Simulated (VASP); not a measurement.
OSZICAR of a VASP run on CsI (CsCl type):

OSZICAR:
```
       N       E                     dE             d eps       ncg     rms          rms(c)
DAV:   1     0.901127926394E+02    0.90113E+02   -0.59367E+03   480   0.108E+03
DAV:   2     0.159354577929E+01   -0.88519E+02   -0.83424E+02   720   0.164E+02
DAV:   3    -0.540298562900E+01   -0.69965E+01   -0.69763E+01   604   0.528E+01
DAV:   4    -0.549942014541E+01   -0.96435E-01   -0.96419E-01   572   0.776E+00
DAV:   5    -0.550056746197E+01   -0.11473E-02   -0.11473E-02   608   0.890E-01    0.139E+00
DAV:   6    -0.537155934525E+01    0.12901E+00   -0.17989E-01   548   0.196E+00    0.960E-01
DAV:   7    -0.534761852201E+01    0.23941E-01   -0.14593E-01   568   0.184E+00    0.562E-01
DAV:   8    -0.535324902373E+01   -0.56305E-02   -0.13116E-02   548   0.774E-01    0.656E-02
DAV:   9    -0.535384063514E+01   -0.59161E-03   -0.13466E-03   580   0.238E-01    0.605E-02
DAV:  10    -0.535398885647E+01   -0.14822E-03   -0.19952E-04   560   0.111E-01    0.152E-02
DAV:  11    -0.535399614586E+01   -0.72894E-05   -0.33950E-05   592   0.341E-02    0.394E-03
DAV:  12    -0.535399934903E+01   -0.32032E-05   -0.72178E-06   548   0.212E-02    0.241E-03
DAV:  13    -0.535399939043E+01   -0.41392E-07   -0.27220E-07   604   0.375E-03
   1 F= -.53539994E+01 E0= -.53539994E+01  d E =0.000000E+00
```

Q: Which electronic solver shows in the log?

A: It is blocked Davidson (ALGO = Normal, or the opening steps of other solvers). The INCAR had ALGO = Normal.

Q: Can the final energy be trusted as converged?

A: The run converged. It stopped with EDIFF = 1E-7, NELM = 100 (AM05 GGA, plane waves, VASP's PBE PAW potentials (set 64)).

The compound is CsI in the CsCl type structure. It was relaxed first.
